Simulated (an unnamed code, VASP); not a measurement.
## Cross-check of WS2 between VASP and the unnamed code

Wanted: the spread between two codes on one cell, functional and k mesh. The structure shown is the start of the unnamed-code relaxation below; VASP solves that cell, so the two are compared at the walk's first step.

Method: plane waves, with VASP 6.6.1 beside it; PBE with D3(BJ), in the unnamed code.

### 1. The starting structure

The cell holds 3 atoms: 1 W and 2 S. Its edges and angles: a = 3.185 Å, b = 3.185 Å, c = 33.500 Å, α = 90.0°, β = 90.0°, γ = 120.0°. Vacuum lies along c.

As a file:

```cif
data_structure
_symmetry_space_group_name_H-M 'P 1'
_symmetry_Int_Tables_number 1
_cell_length_a 3.1850
_cell_length_b 3.1850
_cell_length_c 33.5000
_cell_angle_alpha 90.000
_cell_angle_beta 90.000
_cell_angle_gamma 120.000
_cell_volume 294.30
loop_
_atom_site_label
_atom_site_type_symbol
_atom_site_fract_x
_atom_site_fract_y
_atom_site_fract_z
_atom_site_occupancy
W1 W 0.33333 0.66667 0.50000 1
S2 S 0.66667 0.33333 0.54687 1
S3 S 0.66667 0.33333 0.45313 1
```

### 2. The unnamed code: relaxation, PBE with D3(BJ)

The unnamed code runs on its default PAW (the set named soft_2) files.

The two programs are compared at the cell with which this relaxation starts, whose forces are those of its first step.

Contents of input.yaml:

```yaml
crystal:
  lattice:
    - [3.185, 0.0, 0.0]
    - [-1.5925, 2.7582909111, 0.0]
    - [0.0, 0.0, 33.5]
  atoms:
    - { symbol: W, position: [0.3333333333, 0.6666666667, 0.5] }
    - { symbol: S, position: [0.6666666667, 0.3333333333, 0.5468656717] }
    - { symbol: S, position: [0.6666666667, 0.3333333333, 0.4531343283] }
  periodic: [true, true, false]
kpoints:
  mp_grid: { grid: [9, 9, 1] }
hamiltonian:
  xc: pbe
  dispersion: d3bj
scf:
  occupations: { method: fermi_dirac, width: 0.02 }
relax:
  f_tol: 0.01
  max_steps: 100
  cell: {}
```

Started as:

```sh
$ dft run input.yaml --threads 3 --pin off --max-ram 92160MiB --backend cuda --events-out ev --progress --plain --runs-dir out --devices 1 --max-vram 13GiB
```

Numbers of over 12 decimals in the logs are rounded to 6 here.

The log of the run:

```text
GPUs: using 1 of 1 available (devices: 1).
Engine: dft, x86_64-unknown-linux-gnu
Pseudopotentials: kind: paw
Pseudopotential: W, paw, valence charge 14, recommended cutoff 420 eV (normal), W.paw
Pseudopotential: S, paw, valence charge 6, recommended cutoff 420 eV (normal), S.paw
Functional definition: PBE
  parameter kappa = 0.804
  parameter beta = 0.066725
  exchange = pbe_x(kappa = kappa, mu = beta*pi^2/3)
  correlation = pbe_c(beta = beta)
device memory: the entry about to start is reckoned to put 1.4 GiB on a device that reports 45.9 GiB free (of which the cap on the GPU budget leaves the run 13.0 GiB)
GPU FFT provider: cuFFT
GPU libraries: cuBLAS 13.8.2, cuFFT 12.4.0, cuSOLVER 12.3.4
Crystal: 3 atoms, lattice volume = 294.303 Å³
Basis set: ecut = 420 eV, 5787 PW (Γ), exchange–correlation on 48×48×450 points (8 copies of the dense FFT grid, shifted against one another)
Bands: 17, of which v1, the nominal top of the filled ones, is band 13 counted from 1 (12 counted from 0)
Symmetry: 12 space group operations
Space group: P-6m2 (ITA 187), of the structure as read, at distance tolerance 6.7e-5 Å
k-points: 12 of 81 (time reversal used)
Non-local potential: W, projectors of the file, l = 0: 3, l = 1: 2, l = 2: 2, l = 3: 1
Non-local potential: S, projectors of the file, l = 0: 2, l = 1: 2, l = 2: 2
PAW form: soft (Blöchl's): semilocal exchange-correlation on the pseudo side does not see the compensation charge
PAW one-centre angular grid: W, 590 points (default); XC on 64 Gauss nodes
PAW one-centre angular grid: S, 110 points (default); XC on 64 Gauss nodes
Initial density: superposition of atomic densities (neutral atoms: chi_scale 0, normalization atom), corrected by the library's trained network
Initial wavefunctions: pseudopotential atomic-orbital guess
GPU buffer pool allocated for 129600 grid points (all kernels)
GPU transforms: local potential and band sums: pruned to the plane-wave sphere, on 24×24×225
Functional: x = pbe(κ = 0.804, μ = 0.219515), c = pbe(β = 0.066725)
SCF iter   1: F=—  HF=-12192.344384 eV  |F-HF|=—  |Δ(HF+E_count)|=         —  Δρ=2.44e-3  dr2=2.17e-2  ethr=1.77e-3  ⟨swp⟩=16.1  Hψ=2060  notcnv=0
preconditioner: auto → Resta (q_TF=auto, 1.821 Å⁻¹)  ε∞=2.1  [insulator: Δε(μ)=1.807 eV  Ē_g=8.667 eV  σ=0.020 eV  W_gap=1.00  n_scr=18 (ndim 8)  ℏωp=9.2 eV  f_vac=0.787  D(μ)=0.00/eV (n_scr^D=0)  ε∞_Penn≈2.1  vacuum switching on, ρ_ref=5.4e-3 e/Å³]
SCF iter   2: F=—  HF=-12192.350633 eV  |F-HF|=—  |Δ(HF+E_count)|=   6.25e-3  Δρ=1.66e-3  dr2=1.48e-2  ethr=8.33e-5  ⟨swp⟩=4.8  Hψ=681  notcnv=0
SCF iter   3: F=—  HF=-12192.349477 eV  |F-HF|=—  |Δ(HF+E_count)|=   1.16e-3  Δρ=9.29e-4  dr2=1.02e-3  ethr=5.70e-5  ⟨swp⟩=3.3  Hψ=379  notcnv=0
SCF iter   4: F=—  HF=-12192.351628 eV  |F-HF|=—  |Δ(HF+E_count)|=   2.15e-3  Δρ=1.50e-4  dr2=5.51e-5  ethr=3.92e-6  ⟨swp⟩=3.9  Hψ=561  notcnv=0
SCF iter   5: F=—  HF=-12192.351784 eV  |F-HF|=—  |Δ(HF+E_count)|=   1.56e-4  Δρ=2.84e-5  dr2=2.89e-6  ethr=2.12e-7  ⟨swp⟩=3.8  Hψ=491  notcnv=0
SCF iter   6: F=—  HF=-12192.351784 eV  |F-HF|=—  |Δ(HF+E_count)|=   4.15e-7  Δρ=8.86e-6  dr2=3.55e-7  ethr=1.11e-8  ⟨swp⟩=3.1  Hψ=368  notcnv=0
SCF iter   7: F=-12192.351784 eV  HF=-12192.351784 eV  |F-HF|=4.15e-9  |Δ(HF+E_count)|=   2.47e-7  Δρ=1.17e-6  dr2=4.26e-9  ethr=3.85e-10  ⟨swp⟩=8.2  Hψ=1127  notcnv=0
SCF 1 converged in 7 iterations: F = -12192.351784 eV  dr2 = 4.26e-9
  greatest PAW one-centre occupation: 1.000 electrons in one spin orbital (limit 2), on the W atom at site 0 (counted from 0), in its partial waves of l = 0
relax step   1: F+E_penalty+E_count = -12192.35178434 eV  Δ(F+E_penalty+E_count) = +0.000e0 eV  max|allowed force component| = 5.871e-2 eV/Å  Δτ_max = 0.0000 Å  P = -1.551 N/m  Ω = 294.303 Å³  fix = [c, alpha, beta]  reactions: c -0.000 N/m  (7 SCF iters, dr2 threshold 1.00e-7 eV, accepted)
[...]
relax step   3: F+E_penalty+E_count = -12192.35839306 eV  Δ(F+E_penalty+E_count) = -1.212e-3 eV  max|allowed force component| = 4.041e-2 eV/Å  Δτ_max = 0.0099 Å  P = +0.081 N/m  Ω = 289.600 Å³  energy of the carried Pulay correction = +1.493e-4 eV  fix = [c, alpha, beta]  reactions: c +0.000 N/m  (5 SCF iters, dr2 threshold 3.00e-7 eV, accepted)
[...]
relax step   4: F+E_penalty+E_count = -12192.35847566 eV  Δ(F+E_penalty+E_count) = -8.260e-5 eV  max|allowed force component| = 4.462e-4 eV/Å  Δτ_max = 0.0021 Å  P = -0.002 N/m  Ω = 289.590 Å³  energy of the carried Pulay correction = +1.496e-4 eV  fix = [c, alpha, beta]  reactions: c -0.000 N/m  (5 SCF iters, dr2 threshold 1.02e-7 eV, accepted)
[...]
relax step   5: F+E_penalty+E_count = -12192.35833264 eV  Δ(F+E_penalty+E_count) = +1.430e-4 eV  max|allowed force component| = 3.529e-4 eV/Å  Δτ_max = 0.0000 Å  P = -0.002 N/m  Ω = 289.590 Å³  fix = [c, alpha, beta]  reactions: c -0.000 N/m  stress off target by 1.78e-3 N/m on what of the cell is left free  SCF on the basis re-selected at this cell (its energy is not comparable with the rows above)  (8 SCF iters)
basis re-selected at this cell: Δ(F+E_penalty+E_count) = +1.430e-4 eV, ΔP = -0.000 N/m vs the last step (what re-selecting the basis moved, of the pressure what is left beyond the Pulay correction that the steps carried, after the strain that the cell walked since its last selection, with what the two solves' SCF thresholds leave and, on support functions, any second-order correction that the steps lacked; it is no m [...]
SCF converged after 8 iterations
Free energy (F): -12192.358333 eV
Harris-Foulkes:  -12192.358333 eV  (|F-HF|=1.09e-11)
Internal energy: -12192.358333 eV  (E = F + TS)
E sigma→0 (E₀):  -12192.358333 eV
Fermi energy:    -4.726368 eV
--- Per-component energies (eV) ---
  E_band       = -622.084384
  E_kinetic    = 666.302076
  E_local      = -50660.704389  (includes V_loc(G=0)·N_el)
  E_nonlocal   = 57.290558
  E_hartree    = 24932.539414
  E_xc         = -462.121025
  E_vxc        = -414.959512  (∫ρ·V_xc dr)
  E_paw        = -9763.127953  (= ΣΔE_a)
  E_vpaw       = -135.091819  (= ΣTr[D̂ρ^β])
  E_aug_tail   = -0.000062  (compensation charges beyond the density's cutoff)
  E_ewald      = 23038.392666
  E_disp       = -0.929617  (pairwise vdW)
  E_smearing   = -0.000000  (= −TS)
  E_closure    = 0.000000  (closes the sum)
  Σ components = -12192.358333   (vs F -12192.358333, Δ=0.00e0)
--- Forces (eV/Å), atoms counted from 1 ---
  atom   1  W      0.00000000     0.00000000     0.00000000
  atom   2  S      0.00000000     0.00000000    -0.00035289
  atom   3  S     -0.00000000     0.00000000     0.00035289
  max |Σ_I F_I| component: 2.78e-17 eV/Å
--- 2D stress c σ (N/m, compression-positive) ---
       -0.001779      -0.000000       0.000000
       -0.000000      -0.001779       0.000000
        0.000000       0.000000      -0.000000
  P = ½ c Tr σ = -0.0018 N/m
--- Band table (eV; the first three rows and the last of 12) ---
  k-point 0: bands = [... 9 lower, -7.8801, -7.2532, -7.2532, -5.8193, -2.7469, -2.7469, -2.6150, -2.6150]
  k-point 1: bands = [... 9 lower, -8.2988, -7.5649, -7.0595, -5.9191, -3.0757, -2.8813, -2.7888, -2.3831]
  k-point 2: bands = [... 9 lower, -8.1893, -7.7854, -7.2768, -6.4202, -3.4334, -3.0680, -2.6324, -1.6896]
  k-point 11: bands = [... 9 lower, -9.5818, -8.9744, -8.1157, -5.6864, -3.7663, -2.3940, -1.6157, -0.0478]
--- Relaxed structure (4 steps of the walk, 4 accepted, 1 SCFs on fresh bases) ---
  F+E_penalty+E_count = -12192.35833264 eV   max|allowed force component| = 3.529e-4 eV/Å   (the final SCF, on the basis selected at the relaxed cell)
  cell:  # Å, volume = 289.5901 Å³
    - [3.159397, -1.4212730185532468e-18, 0]
    - [-1.579698, 2.736118, 0]
    - [0, 0, 33.5]
  atoms:
    - { symbol: W, position: [0.333333, 0.666667, 0.5] }
    - { symbol: S, position: [0.666667, 0.333333, 0.547048] }
    - { symbol: S, position: [0.666667, 0.333333, 0.452952] }
```

Elapsed: 8.3 s, on 1 × NVIDIA H100 80GB HBM3 (shared by up to 6 runs) with 3 threads of AMD EPYC 7R13 (Zen 3), shared host; peak memory 0.98 GiB.

Reading the cycles: dr2 is the Hartree energy of the density residual (eV), the measure of convergence; HF is the Harris–Foulkes estimate of the energy, which meets the free energy F at convergence.

### 3. VASP: single point, PBE with D3(BJ), start cell, pair 1

The same cell, functional, mesh and smearing now go to VASP, with its own data sets.

Lines of VASP's logs that name or quote its potential files are left out.

Contents of INCAR:

```
SYSTEM = WS2
PREC = Accurate
ENCUT = 520
EDIFF = 1E-06
NELM = 120
ISMEAR = -1
SIGMA = 0.02
LREAL = .FALSE.
ALGO = Normal
GGA = PE
IVDW = 12
NBANDS = 15
LASPH = .TRUE.
LORBIT = 11
LWAVE = .FALSE.
LCHARG = .FALSE.
ISIF = 2
LDIPOL = .TRUE.
IDIPOL = 3
DIPOL = 0.5 0.5 0.5
LVHAR = .TRUE.
GGA_COMPAT = .FALSE.
EFERMI = MIDGAP
NELMDL = -8
KPAR = 2
```

Contents of POSCAR:

```
WS2
1.0
    3.1850000000      0.0000000000      0.0000000000
   -1.5925000000      2.7582910000      0.0000000000
    0.0000000000      0.0000000000     33.5000000000
W S
1 2
Direct
    0.3333333938      0.6666667875      0.5000000000
    0.6666667271      0.3333334542      0.5468656716
    0.6666667271      0.3333334542      0.4531343284
```

Contents of KPOINTS:

```
Automatic mesh
0
Gamma
9 9 1
0 0 0
```

Potentials, in the order of the species: W and S (PBE family, release 64).

Started as:

```sh
$ mpirun -np 2 vasp_std
```

The log of the run:

```text
[banner, memory and clock lines left out]
running    2 mpi-ranks, on    1 nodes
 distrk:  each k-point on    1 cores,    2 groups
 distr:  one band on    1 cores,    1 groups

 POSCAR found type information on POSCAR W S
 POSCAR found :  2 types and       3 ions
 LDA part: xc-table for (Slater+PW92), standard interpolation
 POSCAR, INCAR and KPOINTS ok, starting setup
 FFT: planning ... GRIDC
 FFT: planning ... GRID_SOFT
 FFT: planning ... GRID
 WAVECAR not read
 entering main loop
       N       E                     dE             d eps       ncg     rms          rms(c)
DAV:   1     0.146316610546E+03    0.14632E+03   -0.56308E+03   360   0.841E+02
DAV:   2    -0.502626520087E+01   -0.15134E+03   -0.13889E+03   637   0.152E+02
DAV:   3    -0.247881096834E+02   -0.19762E+02   -0.19633E+02   493   0.737E+01
DAV:   4    -0.251960056104E+02   -0.40790E+00   -0.40565E+00   486   0.135E+01
DAV:   5    -0.252063961841E+02   -0.10391E-01   -0.10384E-01   459   0.208E+00
DAV:   6    -0.252068301180E+02   -0.43393E-03   -0.43391E-03   510   0.430E-01
DAV:   7    -0.252068458169E+02   -0.15699E-04   -0.15699E-04   509   0.755E-02
DAV:   8    -0.252068465223E+02   -0.70536E-06   -0.70528E-06   484   0.154E-02    0.272E+01
DAV:   9    -0.239429100633E+02    0.12639E+01   -0.35885E+00   540   0.136E+01    0.118E+01
DAV:  10    -0.238073458848E+02    0.13556E+00   -0.11303E+00   472   0.860E+00    0.600E+00
DAV:  11    -0.237269770152E+02    0.80369E-01   -0.16240E-01   465   0.347E+00    0.947E-01
DAV:  12    -0.237258109927E+02    0.11660E-02   -0.29340E-02   514   0.117E+00    0.501E-01
DAV:  13    -0.237237354471E+02    0.20755E-02   -0.71938E-03   500   0.609E-01    0.180E-01
DAV:  14    -0.237236034220E+02    0.13203E-03   -0.61489E-04   486   0.199E-01    0.523E-02
[...]
DAV:  18    -0.237236926779E+02   -0.11438E-03   -0.25763E-05   437   0.236E-02    0.557E-03
DAV:  19    -0.237237675281E+02   -0.74850E-04   -0.47786E-06   444   0.102E-02    0.105E-02
DAV:  20    -0.237237889670E+02   -0.21439E-04   -0.35294E-07   411   0.433E-03    0.188E-03
DAV:  21    -0.237238285804E+02   -0.39613E-04   -0.98246E-07   352   0.293E-03    0.161E-03
DAV:  22    -0.237238383035E+02   -0.97231E-05   -0.32430E-07   391   0.150E-03    0.876E-04
DAV:  23    -0.237238466381E+02   -0.83346E-05   -0.22171E-07   348   0.123E-03    0.324E-04
DAV:  24    -0.237238484422E+02   -0.18041E-05   -0.52038E-08   390   0.566E-04    0.204E-04
DAV:  25    -0.237238492331E+02   -0.79095E-06   -0.14681E-08   320   0.325E-04
   1 F= -.24639078E+02 E0= -.24639078E+02  d E =-.105176E-20
```

OUTCAR, selected parts (step 3):

```text
ion  position               nearest neighbor table
   1  0.333  0.667  0.500-   2 2.42   3 2.42   2 2.42   3 2.42   2 2.42   3 2.42
   2  0.667  0.333  0.547-   1 2.42   1 2.42   1 2.42
   3  0.667  0.333  0.453-   1 2.42   1 2.42   1 2.42

  LATTYP: Found a hexagonal cell.
 ALAT       =     3.1850000000
 C/A-ratio  =    10.5180533752

 Subroutine GETGRP returns: Found 12 space group operations
 (whereof 12 operations were pure point group operations)

The static configuration has the point symmetry D_3h.

 Found     12 irreducible k-points:

   k-points           NKPTS =     12   k-points in BZ     NKDIM =     12   number of bands    NBANDS=     15

   dimension x,y,z NGX =    24 NGY =   24 NGZ =  250
   dimension x,y,z NGXF=    48 NGYF=   48 NGZF=  500

   ENCUT  =  520.0 eV  38.22 Ry    6.18 a.u.   5.92  5.92 62.29*2*pi/ulx,y,z

   NELECT =      18.0000    total number of electrons

 k-points in reciprocal lattice and weights: Automatic mesh
   0.00000000  0.00000000  0.00000000       0.012
   0.11111111  0.00000000  0.00000000       0.074
   0.22222222  0.00000000  0.00000000       0.074
   0.33333333  0.00000000  0.00000000       0.074
   0.44444444  0.00000000  0.00000000       0.074
   0.11111111  0.11111111  0.00000000       0.074
   0.22222222  0.11111111  0.00000000       0.148
   0.33333333  0.11111111  0.00000000       0.148
   0.44444444  0.11111111  0.00000000       0.074
   0.22222222  0.22222222  0.00000000       0.074
   0.33333333  0.22222222  0.00000000       0.148
   0.33333333  0.33333333  0.00000000       0.025

 dipolmoment           0.000000      0.000000     -0.000000 electrons x Angstroem

 average (electrostatic) potential at core
       1 -49.3738       2 -95.0818       3 -95.0818

 E-fermi :  -2.7225

 k-point     1 :       0.0000    0.0000    0.0000
  band No.  band energies     occupation
    ...
      5      -6.4643      2.00000
      6      -5.7199      2.00000
      7      -5.2337      2.00000
      8      -5.2337      2.00000
      9      -3.6833      2.00000
     10      -0.7434      0.00000
     11      -0.7434      0.00000
     12      -0.5959      0.00000
     13      -0.5959      0.00000
     14       1.3707      0.00000
    ...

 k-point     2 :       0.1111    0.0000    0.0000
  band No.  band energies     occupation
    ...
      5      -6.3250      2.00000
      6      -6.2692      2.00000
      7      -5.5351      2.00000
      8      -4.9908      2.00000
      9      -3.7985      2.00000
     10      -1.0231      0.00000
     11      -0.8753      0.00000
     12      -0.7662      0.00000
     13      -0.3900      0.00000
     14       1.8151      0.00000
    ...

 k-point     3 :       0.2222    0.0000    0.0000
  band No.  band energies     occupation
    ...
      5      -7.2241      2.00000
      6      -6.1416      2.00000
      7      -5.7704      2.00000
      8      -5.1780      2.00000
      9      -4.3169      2.00000
     10      -1.3454      0.00000
     11      -1.0505      0.00000
     12      -0.6233      0.00000
     13       0.2912      0.00000
     14       2.5189      0.00000
    ...

 Edisp (eV)   -0.91523

  Total      -1.10445    -1.10445    -0.40938     0.00000     0.00000     0.00000
  in kB      -6.01260    -6.01260    -2.22867     0.00000     0.00000     0.00000
  external pressure =       -4.75 kB  Pullay stress =        0.00 kB

  energy-cutoff  :      520.00
  volume of cell :      294.30
      direct lattice vectors                 reciprocal lattice vectors
     3.185000000  0.000000000  0.000000000     0.313971743  0.181271664  0.000000000
    -1.592500000  2.758291000  0.000000000     0.000000000  0.362543328  0.000000000
     0.000000000  0.000000000 33.500000000     0.000000000  0.000000000  0.029850746

 POSITION                                       TOTAL-FORCE (eV/Angst)
 -----------------------------------------------------------------------------------
      0.00000      1.83886     16.75000        -0.000000      0.000000      0.000000
      1.59250      0.91943     18.32000         0.000000     -0.000000     -0.121819
      1.59250      0.91943     15.18000        -0.000000     -0.000000      0.121819
 -----------------------------------------------------------------------------------
    total drift:                               -0.000000     -0.000356     -0.000000

  FREE ENERGIE OF THE ION-ELECTRON SYSTEM (eV)
  ---------------------------------------------------
  free  energy   TOTEN  =       -24.6390780277 eV

  energy  without entropy=      -24.6390780277  energy(sigma->0) =      -24.63907803

 vacuum level on the upper side and lower side of the slab         2.071         2.071

 total charge
# of ion       s       p       d       tot
------------------------------------------
    1        0.560   0.700   4.219   5.478
    2        1.358   2.357   0.000   3.716
    3        1.358   2.357   0.000   3.716
--------------------------------------------------
tot          3.277   5.414   4.219  12.909

[... 3 further parts left out ...]
```

This run has no spin polarisation, so a moment on W, if there is one, isn't seen. The data set W keeps the semicore shell frozen, which is cheaper and a little less accurate.

### 4. Differences

Known differences besides the potentials themselves: the unnamed code cuts the interaction across the vacuum, VASP repeats the sheet with a dipole correction (LDIPOL); the data sets hold 26 valence electrons in the unnamed code (on its default PAW (the set named soft_2) files) and 18 in VASP; the cutoff is 420 eV in the unnamed code and 520 eV in VASP. Total energies have different zeros and are not compared.

Forces (eV/Å; atoms numbered as in POSCAR):

```csv
atom,"unnamed code x, y, z","VASP x, y, z"
W1,"0.000, 0.000, 0.000","0.000, 0.000, 0.000"
S2,"0.000, 0.000, -0.059","0.000, 0.000, -0.122"
S3,"0.000, 0.000, 0.059","0.000, 0.000, 0.122"
```

The forces differ by 30 meV/Å r.m.s., which is 51.8 % of the r.m.s. force of 0.057 eV/Å (both taken over all components). Where the cell holds vacuum, a pressure given here is an average over it and none of the material.

### 5. Other set-ups

Further runs change the set-up of one program: the unnamed code's method, potentials or start, or VASP's data sets, cutoff or form of LDA. The table gives that difference for each run.

```
                                                      run  r.m.s. force difference (meV/Å)
                                                 as above                               30
VASP with the data sets W_sv and S and a cutoff of 400 eV                              2.0
```

[end of part 1 of 2]

[Lines on the potential files, build, host, timing and source positions are cut from VASP's logs without a mark.]

[Logs are printed without paths, hosts, clocks, repeated set-up lines and the standing remarks that a program may print on its own settings, such as how far it seeks lower states.]

[Hosts, paths, dates, database ids (printed as entryN), source tags and the programs' standing remarks are cut or masked in the printed files.]

[VASP runs that did not converge can be left out without a line of their own.]
